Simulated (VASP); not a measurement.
Method: PBE GGA, VASP's PBE PAW potentials (set 64) (plane waves; VASP).

VASP ran on this input.

File KPOINTS:
```
Automatic mesh
0
Gamma
6 4 1
0 0 0
```

**POSCAR**
```
ZrO2(110) slab
1
    3.6192623179     0.0000000000     0.0000000000
    0.0000000000     5.1184091678    -0.0000000000
   -0.0000000000    -0.0000000000    25.9415064819
Zr O
6 12
Direct
  0.0000000000   0.0000000000   0.3256050000
  0.5000000000   0.5000000000   0.3953630000
  0.0000000000   0.0000000000   0.4651210000
  0.5000000000   0.5000000000   0.5348790000
  0.0000000000   0.0000000000   0.6046370000
  0.5000000000   0.5000000000   0.6743950000
  0.5000000000   0.2500000000   0.3256050000
  0.0000000000   0.2500000000   0.3953630000
  0.0000000000   0.7500000000   0.3953630000
  0.5000000000   0.7500000000   0.3256050000
  0.5000000000   0.2500000000   0.4651210000
  0.0000000000   0.2500000000   0.5348790000
  0.0000000000   0.7500000000   0.5348790000
  0.5000000000   0.7500000000   0.4651210000
  0.5000000000   0.2500000000   0.6046370000
  0.0000000000   0.2500000000   0.6743950000
  0.0000000000   0.7500000000   0.6743950000
  0.5000000000   0.7500000000   0.6046370000
```

### INCAR
```
! general
SYSTEM  = ZrO2(110) slab
PREC    = Normal
ENCUT   = 450
LREAL   = Auto
LASPH   = .TRUE.

! electronic loop
EDIFF   = 1E-5
NELM    = 100
NELMIN  = 4
ALGO    = Normal
LMAXMIX = 4

! smearing
ISMEAR  = 0
SIGMA   = 0.05

! functional
GGA     = PE

! ions
IBRION  = 2
NSW     = 50
ISIF    = 2
EDIFFG  = -0.03

! output
LWAVE   = .TRUE.
LCHARG  = .FALSE.

! other
LDIPOL  = .TRUE.
IDIPOL  = 3
DIPOL   = 0.5 0.5 0.5
```

POTCAR, in this order: Zr_sv O (PBE.64 set). Program: vasp_std.

What VASP printed:

OSZICAR:
```
...
DAV:   1    -0.168821748678E+03   -0.70798E-04   -0.64952E-02  2080   0.928E-01    0.814E-02
DAV:   2    -0.168821811903E+03   -0.63225E-04   -0.90752E-04  2378   0.117E-01    0.524E-02
DAV:   3    -0.168821803535E+03    0.83689E-05   -0.72979E-05  2264   0.406E-02    0.220E-02
DAV:   4    -0.168821807031E+03   -0.34965E-05   -0.16619E-05  1444   0.188E-02
  11 F= -.16882181E+03 E0= -.16882181E+03  d E =-.193429E-02
       N       E                     dE             d eps       ncg     rms          rms(c)
DAV:   1    -0.168821770101E+03    0.33434E-04   -0.72764E-01  2064   0.381E+00    0.154E-01
DAV:   2    -0.168822815975E+03   -0.10459E-02   -0.16260E-02  2430   0.576E-01    0.111E-01
DAV:   3    -0.168822774889E+03    0.41086E-04   -0.98749E-04  2984   0.124E-01    0.741E-02
DAV:   4    -0.168822748686E+03    0.26203E-04   -0.36903E-04  2224   0.754E-02    0.347E-02
DAV:   5    -0.168822737609E+03    0.11077E-04   -0.83816E-05  2496   0.508E-02    0.131E-02
DAV:   6    -0.168822739471E+03   -0.18617E-05   -0.47029E-05  1936   0.247E-02
  12 F= -.16882274E+03 E0= -.16882274E+03  d E =-.932440E-03
       N       E                     dE             d eps       ncg     rms          rms(c)
DAV:   1    -0.168822741423E+03   -0.38139E-05   -0.19483E-03  2100   0.197E-01    0.865E-03
DAV:   2    -0.168822744613E+03   -0.31898E-05   -0.44556E-05  2230   0.297E-02    0.650E-03
DAV:   3    -0.168822744517E+03    0.95719E-07   -0.22292E-06  1174   0.666E-03    0.430E-03
DAV:   4    -0.168822744772E+03   -0.25484E-06   -0.22199E-06  1280   0.664E-03
  13 F= -.16882274E+03 E0= -.16882274E+03  d E =-.937741E-03
       N       E                     dE             d eps       ncg     rms          rms(c)
DAV:   1    -0.168823014464E+03   -0.26995E-03   -0.58666E-01  2064   0.323E+00    0.127E-01
DAV:   2    -0.168823988885E+03   -0.97442E-03   -0.11088E-02  2134   0.412E-01    0.752E-02
DAV:   3    -0.168823930476E+03    0.58409E-04   -0.38132E-04  2850   0.874E-02    0.455E-02
DAV:   4    -0.168823922453E+03    0.80224E-05   -0.26255E-04  2246   0.860E-02    0.209E-02
DAV:   5    -0.168823918500E+03    0.39535E-05   -0.72779E-05  2176   0.354E-02
  14 F= -.16882392E+03 E0= -.16882392E+03  d E =-.117373E-02
       N       E                     dE             d eps       ncg     rms          rms(c)
DAV:   1    -0.168817308265E+03    0.66142E-02   -0.52770E+00  2064   0.969E+00    0.383E-01
DAV:   2    -0.168826309471E+03   -0.90012E-02   -0.10237E-01  2166   0.124E+00    0.230E-01
DAV:   3    -0.168825713451E+03    0.59602E-03   -0.35148E-03  2946   0.270E-01    0.140E-01
DAV:   4    -0.168825634744E+03    0.78707E-04   -0.24571E-03  2526   0.259E-01    0.642E-02
DAV:   5    -0.168825594277E+03    0.40467E-04   -0.71606E-04  2600   0.111E-01    0.307E-02
DAV:   6    -0.168825601262E+03   -0.69853E-05   -0.79358E-05  2096   0.313E-02
  15 F= -.16882560E+03 E0= -.16882560E+03  d E =-.285649E-02
       N       E                     dE             d eps       ncg     rms          rms(c)
DAV:   1    -0.168824989969E+03    0.60431E-03   -0.89472E-01  2072   0.406E+00    0.230E-01
DAV:   2    -0.168826511500E+03   -0.15215E-02   -0.17839E-02  2308   0.528E-01    0.131E-01
DAV:   3    -0.168826399546E+03    0.11195E-03   -0.84260E-04  3152   0.152E-01    0.698E-02
DAV:   4    -0.168826407642E+03   -0.80959E-05   -0.27874E-04  2472   0.797E-02    0.259E-02
DAV:   5    -0.168826405896E+03    0.17459E-05   -0.69827E-05  2234   0.356E-02
  16 F= -.16882641E+03 E0= -.16882641E+03  d E =-.804634E-03
       N       E                     dE             d eps       ncg     rms          rms(c)
DAV:   1    -0.168826280409E+03    0.12723E-03   -0.13651E-01  2064   0.159E+00    0.922E-02
DAV:   2    -0.168826515296E+03   -0.23489E-03   -0.27282E-03  2342   0.207E-01    0.512E-02
DAV:   3    -0.168826500359E+03    0.14937E-04   -0.12358E-04  2692   0.589E-02    0.270E-02
DAV:   4    -0.168826503038E+03   -0.26788E-05   -0.40365E-05  2024   0.303E-02
  17 F= -.16882650E+03 E0= -.16882650E+03  d E =-.901776E-03
       N       E                     dE             d eps       ncg     rms          rms(c)
DAV:   1    -0.168826495232E+03    0.51275E-05   -0.16405E-02  2072   0.550E-01    0.334E-02
DAV:   2    -0.168826525936E+03   -0.30704E-04   -0.34723E-04  2408   0.728E-02    0.194E-02
DAV:   3    -0.168826523513E+03    0.24228E-05   -0.15762E-05  1542   0.225E-02    0.986E-03
DAV:   4    -0.168826524788E+03   -0.12750E-05   -0.76367E-06  1146   0.128E-02
  18 F= -.16882652E+03 E0= -.16882652E+03  d E =-.923526E-03
       N       E                     dE             d eps       ncg     rms          rms(c)
DAV:   1    -0.168826413680E+03    0.10983E-03   -0.64933E-02  2072   0.110E+00    0.637E-02
DAV:   2    -0.168826523422E+03   -0.10974E-03   -0.12982E-03  2334   0.143E-01    0.365E-02
DAV:   3    -0.168826515181E+03    0.82401E-05   -0.61478E-05  2360   0.417E-02    0.191E-02
DAV:   4    -0.168826516354E+03   -0.11720E-05   -0.19577E-05  1386   0.220E-02
  19 F= -.16882652E+03 E0= -.16882652E+03  d E =-.915091E-03
       N       E                     dE             d eps       ncg     rms          rms(c)
DAV:   1    -0.168826479204E+03    0.35977E-04   -0.35631E-02  2064   0.812E-01    0.451E-02
DAV:   2    -0.168826534941E+03   -0.55737E-04   -0.67673E-04  2280   0.104E-01    0.257E-02
DAV:   3    -0.168826530947E+03    0.39943E-05   -0.25634E-05  1846   0.292E-02    0.134E-02
DAV:   4    -0.168826531777E+03   -0.82979E-06   -0.11937E-05  1270   0.178E-02
  20 F= -.16882653E+03 E0= -.16882653E+03  d E =-.930515E-03
       N       E                     dE             d eps       ncg     rms          rms(c)
DAV:   1    -0.168826517358E+03    0.13590E-04   -0.88745E-03  2064   0.405E-01    0.220E-02
DAV:   2    -0.168826531133E+03   -0.13775E-04   -0.16542E-04  2282   0.518E-02    0.126E-02
DAV:   3    -0.168826529904E+03    0.12287E-05   -0.48978E-06  1250   0.144E-02    0.661E-03
DAV:   4    -0.168826530277E+03   -0.37219E-06   -0.47624E-06  1104   0.105E-02
  21 F= -.16882653E+03 E0= -.16882653E+03  d E =-.929014E-03
       N       E                     dE             d eps       ncg     rms          rms(c)
DAV:   1    -0.168826528887E+03    0.10172E-05   -0.28153E-03  2064   0.228E-01    0.123E-02
DAV:   2    -0.168826533002E+03   -0.41143E-05   -0.51036E-05  2136   0.290E-02    0.693E-03
DAV:   3    -0.168826532752E+03    0.24977E-06   -0.15936E-06  1122   0.758E-03    0.358E-03
DAV:   4    -0.168826532860E+03   -0.10863E-06   -0.12728E-06  1132   0.563E-03
  22 F= -.16882653E+03 E0= -.16882653E+03  d E =-.931598E-03
       N       E                     dE             d eps       ncg     rms          rms(c)
DAV:   1    -0.168826039581E+03    0.49317E-03   -0.27932E-01  2064   0.231E+00    0.134E-01
DAV:   2    -0.168826508534E+03   -0.46895E-03   -0.74942E-03  2582   0.378E-01    0.106E-01
DAV:   3    -0.168826494868E+03    0.13666E-04   -0.38214E-04  3000   0.755E-02    0.612E-02
DAV:   4    -0.168826487232E+03    0.76362E-05   -0.10096E-04  2144   0.405E-02    0.163E-02
DAV:   5    -0.168826484606E+03    0.26267E-05   -0.26626E-05  1798   0.254E-02
  23 F= -.16882648E+03 E0= -.16882648E+03  d E =0.482548E-04
       N       E                     dE             d eps       ncg     rms          rms(c)
DAV:   1    -0.168826502194E+03   -0.14962E-04   -0.82790E-02  2064   0.125E+00    0.733E-02
DAV:   2    -0.168826640638E+03   -0.13844E-03   -0.22279E-03  2594   0.206E-01    0.590E-02
DAV:   3    -0.168826637407E+03    0.32315E-05   -0.11186E-04  2826   0.412E-02    0.344E-02
DAV:   4    -0.168826637236E+03    0.17072E-06   -0.32298E-05  1952   0.230E-02
  24 F= -.16882664E+03 E0= -.16882664E+03  d E =-.104376E-03
```

OUTCAR:
```
------------------------ aborting loop because EDIFF is reached ----------------------------------------
  FORCE on cell =-STRESS in cart. coord.  units (eV):
  Direction    XX          YY          ZZ          XY          YZ          ZX
  --------------------------------------------------------------------------------------
  Total      -13.3003826      5.5119340     -1.5086136      0.0000000      0.0000000      0.0000000
  in kB      -44.3429376     18.3765650     -5.0296569      0.0000000      0.0000000      0.0000000
  external PRESSURE =     -10.3320098 kB  Pullay stress =       0.0000000 kB
  volume of cell :      480.56
      direct lattice vectors                 reciprocal lattice vectors
     3.619262318  0.000000000  0.000000000     0.276299398  0.000000000  0.000000000
     0.000000000  5.118409168  0.000000000     0.000000000  0.195373204  0.000000000
     0.000000000  0.000000000 25.941506482     0.000000000  0.000000000  0.038548262
 POSITION                                       TOTAL-FORCE (eV/Angst)
 -----------------------------------------------------------------------------------
      0.00000      0.00000      8.68038         0.000000     -0.000000      0.002857
      1.80963      2.55920      9.98870         0.000000     -0.000000      0.001234
      0.00000      0.00000     12.22124         0.000000     -0.000000      0.014449
      1.80963      2.55920     13.72026         0.000000     -0.000000     -0.014449
      0.00000      0.00000     15.95280         0.000000     -0.000000     -0.001234
      1.80963      2.55920     17.26113         0.000000     -0.000000     -0.002857
      1.80963      1.22896      8.38441         0.000000      0.004127     -0.002671
      0.00000      1.29777     10.23397         0.000000      0.011013     -0.003461
      0.00000      3.82064     10.23397         0.000000     -0.011013     -0.003461
      1.80963      3.88945      8.38441        -0.000000     -0.004127     -0.002671
      1.80963      1.26966     12.05455         0.000000     -0.006606      0.005401
      0.00000      1.28954     13.88695         0.000000      0.006606     -0.005401
      0.00000      3.82886     13.88695         0.000000     -0.006606     -0.005401
      1.80963      3.84875     12.05455         0.000000      0.006606      0.005401
      1.80963      1.26144     15.70753         0.000000     -0.011013      0.003461
      0.00000      1.33024     17.55709         0.000000     -0.004127      0.002671
      0.00000      3.78817     17.55709        -0.000000      0.004127      0.002671
      1.80963      3.85697     15.70753         0.000000      0.011013      0.003461
 -----------------------------------------------------------------------------------
    total drift:                                0.000000      0.000000     -0.000000
  FREE ENERGIE OF THE ION-ELECTRON SYSTEM (eV)
  ---------------------------------------------------
  free  energy   TOTEN  =      -168.8266372362 eV

  energy  without entropy=     -168.8266372362  energy(sigma->0) =     -168.82663724

 reached required accuracy - stopping structural energy minimisation
```
(Selected blocks of OUTCAR.)

CONTCAR:
```
ZrO2(110) slab
   1.00000000000000
     3.6192623179000001    0.0000000000000000    0.0000000000000000
     0.0000000000000000    5.1184091678000003    0.0000000000000000
     0.0000000000000000    0.0000000000000000   25.9415064818999994
  Zr              O
     6    12
Direct
     0.0000000000000000    0.0000000000000000    0.3346134656941760
     0.5000000000000000    0.5000000000000000    0.3850471998545836
     0.0000000000000000    0.0000000000000000    0.4711076356551172
     0.5000000000000000    0.5000000000000000    0.5288923643448831
     0.0000000000000000    0.0000000000000000    0.6149528001454165
     0.5000000000000000    0.5000000000000000    0.6653865343058238
     0.5000000000000000    0.2401065994093443    0.3232045073834715
     0.0000000000000000    0.2535491172840226    0.3945019317031381
     0.0000000000000000    0.7464508827159774    0.3945019317031381
     0.5000000000000000    0.7598934005906557    0.3232045073834715
     0.5000000000000000    0.2480575127172815    0.4646820896506173
     0.0000000000000000    0.2519424872827185    0.5353179103493833
     0.0000000000000000    0.7480575127172815    0.5353179103493833
     0.5000000000000000    0.7519424872827185    0.4646820896506173
     0.5000000000000000    0.2464508827159775    0.6054980682968620
     0.0000000000000000    0.2598934005906556    0.6767954926165286
     0.0000000000000000    0.7401065994093443    0.6767954926165286
     0.5000000000000000    0.7535491172840226    0.6054980682968620
```

### OUTCAR
```
 val. band max:        0.0391788301   @ k =   0.0000   0.0000   0.0000

 cond. band min:       3.0599630301   @ k =   0.1667   0.0000   0.0000


 Fermi energy:         0.2800762520

 k-point     1 :       0.0000    0.0000    0.0000
  band No.  band energies     occupation
      1     -48.4388      2.00000
      2     -48.4386      2.00000
      3     -48.3252      2.00000
      4     -48.3157      2.00000
      5     -48.3105      2.00000
      6     -48.2725      2.00000
      7     -26.9818      2.00000
      8     -26.9596      2.00000
      9     -26.8456      2.00000
     10     -26.8442      2.00000
     11     -26.7227      2.00000
     12     -26.5186      2.00000
     13     -26.4700      2.00000
     14     -26.4030      2.00000
     15     -26.3728      2.00000
     16     -26.3696      2.00000
     17     -26.3135      2.00000
     18     -26.2710      2.00000
     19     -26.2700      2.00000
     20     -26.2447      2.00000
     21     -26.1833      2.00000
     22     -26.1820      2.00000
     23     -26.1818      2.00000
     24     -26.1417      2.00000
     25     -18.1773      2.00000
     26     -17.8638      2.00000
     27     -17.2246      2.00000
     28     -16.9428      2.00000
     29     -16.8386      2.00000
     30     -16.8180      2.00000
     31     -16.7098      2.00000
     32     -16.6957      2.00000
     33     -16.1501      2.00000
     34     -16.0883      2.00000
     35     -15.7766      2.00000
     36     -15.7697      2.00000
     37      -5.8919      2.00000
     38      -5.6105      2.00000
     39      -5.3010      2.00000
     40      -5.1523      2.00000
     41      -5.0586      2.00000
     42      -5.0360      2.00000
     43      -4.8940      2.00000
     44      -4.4252      2.00000
     45      -4.4112      2.00000
     46      -4.3936      2.00000
     47      -4.0810      2.00000
     48      -3.6665      2.00000
     49      -3.6250      2.00000
     50      -3.4345      2.00000
     51      -3.4294      2.00000
...
```

The cell is held fixed (ISIF = 2) and only the atoms relax, so the stress left in the plane is no sign of an unfinished run.

The cell is a thin slab with vacuum, built from ZrO2 (fluorite, the high-temperature cubic form, which is unstable at 0 K; the monoclinic form is the stable one): (110) face.
